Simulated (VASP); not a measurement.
These are PBE GGA, VASP's PBE PAW potentials (set 64) (plane waves; VASP 6.6.1) values and carry that method's errors.

VASP ran on this input.

**INCAR**
```
# general
SYSTEM  = GaN(100) slab
PREC    = Normal
ENCUT   = 450
LREAL   = Auto   # projection in real space or not
LASPH   = .TRUE.   # aspherical one-centre terms

# electronic loop
EDIFF   = 1E-6
NELM    = 100   # most electronic steps
NELMIN  = 4
ALGO    = Normal
LMAXMIX = 4   # l cut-off of mixed one-centre charges

# smearing
ISMEAR  = 0
SIGMA   = 0.05   # width (eV)

# functional
GGA     = PE   # PBE

# output
LWAVE   = .FALSE.
LCHARG  = .FALSE.
LORBIT  = 11   # lm-projected
LVHAR   = .TRUE.

# other
LDIPOL  = .TRUE.
IDIPOL  = 3
DIPOL   = 0.5 0.5 0.5
```

**KPOINTS**
```
Automatic mesh
0
Gamma
4 6 1
0 0 0
```

File POSCAR:
```
GaN(100) slab
1
    5.2405982398     0.0000000000     0.0000000000
    0.0000000000     3.2196550542     0.0000000000
    0.0000000000     0.0000000000    31.8692620081
Ga N
12 12
Direct
  0.0277496953   0.0000000000   0.7250259943
  0.4921278086   0.5000000000   0.7079555025
  0.0017813606   0.5000000000   0.6446804558
  0.4958135780   0.0000000000   0.6175510565
  0.0003381907   0.0000000000   0.5581426291
  0.4993774653   0.5000000000   0.5294496058
  0.9993774653   0.5000000000   0.4705503942
  0.5003381907   0.0000000000   0.4418573709
  0.9958135780   0.0000000000   0.3824489435
  0.5017813606   0.5000000000   0.3553195442
  0.9921278086   0.5000000000   0.2920444975
  0.5277496953   0.0000000000   0.2749740057
  0.3729607249   0.0000000000   0.7333327327
  0.8681105094   0.5000000000   0.7052669344
  0.3760276021   0.5000000000   0.6462365224
  0.8743470660   0.0000000000   0.6168246555
  0.3766116703   0.0000000000   0.5585131493
  0.8767543290   0.5000000000   0.5291921590
  0.3767543290   0.5000000000   0.4708078410
  0.8766116703   0.0000000000   0.4414868507
  0.3743470660   0.0000000000   0.3831753445
  0.8760276021   0.5000000000   0.3537634776
  0.3681105094   0.5000000000   0.2947330656
  0.8729607249   0.0000000000   0.2666672673
```

POTCAR, in this order: Ga_d N (PBE.64 set). Program: vasp_std. Read from the step before: WAVECAR.

The run wrote:

**OSZICAR**
```
       N       E                     dE             d eps       ncg     rms          rms(c)
DAV:   1    -0.142700446203E+03   -0.14270E+03   -0.42933E-05  4310   0.270E-01    0.719E-03
DAV:   2    -0.142700440908E+03    0.52946E-05   -0.18299E-05  3807   0.110E-01    0.383E-03
DAV:   3    -0.142700438760E+03    0.21482E-05   -0.53264E-06  2862   0.664E-02    0.161E-03
DAV:   4    -0.142700439316E+03   -0.55631E-06   -0.69368E-06  3480   0.131E-02
   1 F= -.14270044E+03 E0= -.14270044E+03  d E =-.115980E-12
```

### OUTCAR
```
------------------------ aborting loop because EDIFF is reached ----------------------------------------
  FORCE on cell =-STRESS in cart. coord.  units (eV):
  Direction    XX          YY          ZZ          XY          YZ          ZX
  --------------------------------------------------------------------------------------
  Total        0.9349655      1.3576351     -2.5693164      0.0000000      0.0000000      0.0000000
  in kB        2.7857617      4.0451201     -7.6553659      0.0000000      0.0000000      0.0000000
  external PRESSURE =      -0.2748280 kB  Pullay stress =       0.0000000 kB
  volume of cell :      537.73
      direct lattice vectors                 reciprocal lattice vectors
     5.240598240  0.000000000  0.000000000     0.190817909  0.000000000  0.000000000
     0.000000000  3.219655054  0.000000000     0.000000000  0.310592279  0.000000000
     0.000000000  0.000000000 31.869262008     0.000000000  0.000000000  0.031378198
 POSITION                                       TOTAL-FORCE (eV/Angst)
 -----------------------------------------------------------------------------------
      0.14543      0.00000     23.10604         0.022130      0.000000     -0.000588
      2.57904      1.60983     22.56202         0.000210      0.000000     -0.017922
      0.00934      1.60983     20.54549        -0.004677      0.000000     -0.000919
      2.59836      0.00000     19.68090         0.006240      0.000000     -0.009636
      0.00177      0.00000     17.78759        -0.014969      0.000000     -0.000778
      2.61704      1.60983     16.87317         0.004820      0.000000     -0.024240
      5.23734      1.60983     14.99609         0.004820      0.000000      0.024240
      2.62207      0.00000     14.08167        -0.014969      0.000000      0.000778
      5.21866      0.00000     12.18837         0.006240      0.000000      0.009636
      2.62963      1.60983     11.32377        -0.004677      0.000000      0.000919
      5.19934      1.60983      9.30724         0.000210      0.000000      0.017922
      2.76572      0.00000      8.76322         0.022130      0.000000      0.000588
      1.95454      0.00000     23.37077         0.000695      0.000000     -0.025700
      4.54942      1.60983     22.47634         0.008711      0.000000     -0.027476
      1.97061      1.60983     20.59508         0.000255      0.000000      0.013090
      4.58210      0.00000     19.65775        -0.002470      0.000000      0.008585
      1.97367      0.00000     17.79940         0.000699      0.000000     -0.017922
      4.59472      1.60983     16.86496        -0.021644      0.000000     -0.013632
      1.97442      1.60983     15.00430        -0.021644      0.000000      0.013632
      4.59397      0.00000     14.06986         0.000699      0.000000      0.017922
      1.96180      0.00000     12.21152        -0.002470      0.000000     -0.008585
      4.59091      1.60983     11.27418         0.000255      0.000000     -0.013090
      1.92912      1.60983      9.39293         0.008711      0.000000      0.027476
      4.57484      0.00000      8.49849         0.000695      0.000000      0.025700
 -----------------------------------------------------------------------------------
    total drift:                               -0.011861      0.000000     -0.000138
  FREE ENERGIE OF THE ION-ELECTRON SYSTEM (eV)
  ---------------------------------------------------
  free  energy   TOTEN  =      -142.7004393162 eV

  energy  without entropy=     -142.7004393162  energy(sigma->0) =     -142.70043932

 total charge

# of ion       s       p       d       tot
------------------------------------------
    1        0.853   0.857  10.144  11.854
    2        0.786   0.871  10.175  11.833
    3        0.785   0.854  10.155  11.794
    4        0.784   0.863  10.163  11.810
    5        0.782   0.859  10.161  11.803
    6        0.782   0.859  10.161  11.802
    7        0.782   0.859  10.161  11.802
    8        0.782   0.859  10.161  11.803
    9        0.784   0.863  10.163  11.810
   10        0.785   0.854  10.155  11.794
   11        0.786   0.871  10.175  11.833
   12        0.853   0.857  10.144  11.854
   13        1.246   2.450   0.000   3.696
   14        1.238   2.472   0.000   3.710
   15        1.234   2.473   0.000   3.707
   16        1.232   2.483   0.000   3.715
   17        1.231   2.484   0.000   3.715
   18        1.231   2.484   0.000   3.715
   19        1.231   2.484   0.000   3.715
   20        1.231   2.484   0.000   3.715
   21        1.232   2.483   0.000   3.715
   22        1.234   2.473   0.000   3.707
   23        1.238   2.472   0.000   3.710
   24        1.246   2.450   0.000   3.696
--------------------------------------------------
tot         24.371  40.020 121.915 186.307
```
(Selected blocks of OUTCAR.)

At this cut-off the stress carries a Pulay error, which pulls relaxed volumes low.

The cell is a thin slab with vacuum, built from GaN (wurtzite): (100) face.
